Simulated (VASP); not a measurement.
VASP ran on this input.

KPOINTS:
```
Automatic mesh
0
Gamma
10 10 10
0 0 0
```

### INCAR
```
SYSTEM = WSi2
PREC = Accurate
ENCUT = 400
EDIFF = 1E-6
NELM = 100
ALGO = Normal
LREAL = .FALSE.
LASPH = .TRUE.
ISMEAR = -1
SIGMA = 0.8
GGA = PE
LMAXMIX = 6
LWAVE = .FALSE.
LCHARG = .FALSE.
ISIF = 2
```

### POSCAR
```
WSi2
1
   -1.6371000000     1.6371000000     3.9933000000
    1.6371000000    -1.6371000000     3.9933000000
    1.6371000000     1.6371000000    -3.9933000000
Si W
2 1
Direct
  0.6650000000   0.6650000000   0.0000000000
  0.3350000000   0.3350000000   0.0000000000
  0.0000000000   0.0000000000   0.0000000000
```

POTCAR, in this order: Si W_sv (PBE.64 set). Program: vasp_std.

### Question
What happens when VASP runs on this input?

### Answer
There is a fault: SIGMA is far too large. The run ends without an error. Against the sound run, the energy per atom (σ→0) goes up by 0.101 eV/atom; the pressure rises by 8.03 GPa; the largest force rises by 0.153 eV/Å.

standard output:
```
 POSCAR found type information on POSCAR SiW
 POSCAR found :  2 types and       3 ions
 Reading from existing POTCAR
 Reading from existing POTCAR
 LDA part: xc-table for (Slater+PW92), standard interpolation
 POSCAR, INCAR and KPOINTS ok, starting setup
 WAVECAR not read
 entering main loop
       N       E                     dE             d eps       ncg     rms          rms(c)
DAV:   1     0.107683647364E+03    0.10768E+03   -0.96989E+03  3060   0.123E+03
DAV:   2    -0.230727559578E+02   -0.13076E+03   -0.12881E+03  3508   0.319E+02
DAV:   3    -0.267109437723E+02   -0.36382E+01   -0.35163E+01  4104   0.468E+01
DAV:   4    -0.267443588732E+02   -0.33415E-01   -0.33196E-01  3466   0.484E+00
DAV:   5    -0.267450649724E+02   -0.70610E-03   -0.70233E-03  4062   0.551E-01    0.220E+01
DAV:   6    -0.258957263744E+02    0.84934E+00   -0.61065E+00  3620   0.173E+01    0.693E+00
DAV:   7    -0.258096254143E+02    0.86101E-01   -0.53689E-01  3501   0.430E+00    0.449E+00
DAV:   8    -0.257833900514E+02    0.26235E-01   -0.68433E-02  3823   0.222E+00    0.282E-01
DAV:   9    -0.257829635050E+02    0.42655E-03   -0.17312E-03  3697   0.334E-01    0.160E-01
DAV:  10    -0.257828992073E+02    0.64298E-04   -0.38648E-04  3921   0.188E-01    0.403E-02
DAV:  11    -0.257828943417E+02    0.48656E-05   -0.70077E-05  3753   0.620E-02    0.156E-02
DAV:  12    -0.257828947047E+02   -0.36302E-06   -0.48911E-06  3043   0.157E-02

 -----------------------------------------------------------------------------
|                                                                             |
|           W    W    AA    RRRRR   N    N  II  N    N   GGGG   !!!           |
|           W    W   A  A   R    R  NN   N  II  NN   N  G    G  !!!           |
|           W    W  A    A  R    R  N N  N  II  N N  N  G       !!!           |
|           W WW W  AAAAAA  RRRRR   N  N N  II  N  N N  G  GGG   !            |
|           WW  WW  A    A  R   R   N   NN  II  N   NN  G    G                |
|           W    W  A    A  R    R  N    N  II  N    N   GGGG   !!!           |
|                                                                             |
|     Your highest band is occupied at some k-points! Unless you are          |
|     performing a calculation for an insulator or semiconductor, without     |
|     unoccupied bands, you have included TOO FEW BANDS!! Please increase     |
|     the parameter NBANDS in file INCAR to ensure that the highest band      |
|     is unoccupied at all k-points. It is always recommended to include      |
|     a few unoccupied bands to accelerate the convergence of                 |
|     molecular-dynamics runs (even for insulators or semiconductors),        |
|     since the presence of unoccupied bands improves wavefunction            |
|     prediction and helps to suppress 'band-crossings'.                      |
|                                                                             |
 -----------------------------------------------------------------------------

   1 F= -.25782895E+02 E0= -.24458307E+02  d E =-.264918E+01
```

**OUTCAR**
```
------------------------ aborting loop because EDIFF is reached ----------------------------------------
  FORCE on cell =-STRESS in cart. coord.  units (eV):
  Direction    XX          YY          ZZ          XY          YZ          ZX
  --------------------------------------------------------------------------------------
  Total       -0.2765345     -0.2765345      0.1404040      0.0000000     -0.0000000      0.0000000
  in kB      -10.3494573    -10.3494573      5.2546969      0.0000000     -0.0000000      0.0000000
  external PRESSURE =      -5.1480726 kB  Pullay stress =       0.0000000 kB
  volume of cell :       42.81
      direct lattice vectors                 reciprocal lattice vectors
    -1.637100000  1.637100000  3.993300000     0.000000000  0.305418117  0.125209726
     1.637100000 -1.637100000  3.993300000     0.305418117  0.000000000  0.125209726
     1.637100000  1.637100000 -3.993300000     0.305418117  0.305418117  0.000000000
 POSITION                                       TOTAL-FORCE (eV/Angst)
 -----------------------------------------------------------------------------------
      0.00000      0.00000      5.31109         0.000000      0.000000      0.240431
      0.00000      0.00000      2.67551        -0.000000     -0.000000     -0.240431
      0.00000      0.00000      0.00000        -0.000000     -0.000000      0.000000
 -----------------------------------------------------------------------------------
    total drift:                                0.000000      0.000000     -0.000000
  FREE ENERGIE OF THE ION-ELECTRON SYSTEM (eV)
  ---------------------------------------------------
  free  energy   TOTEN  =       -25.7828947047 eV

  energy  without entropy=      -23.1337191635  energy(sigma->0) =      -24.45830693
```
(Selected blocks of OUTCAR.)

To mend it, set ISMEAR = 1, set SIGMA = 0.1.

The mended run (PBE GGA, plane waves, VASP's PBE PAW potentials (set 64)) converges, and its OSZICAR ends with
```
   1 F= -.24762609E+02 E0= -.24762591E+02  d E =-.524936E-04
```

The compound is WSi2 in the MoSi2 type structure. The cell was not relaxed at this level. The warning that the highest band is occupied comes from the wide smearing: the mended run has the same 15 bands and doesn't give it.
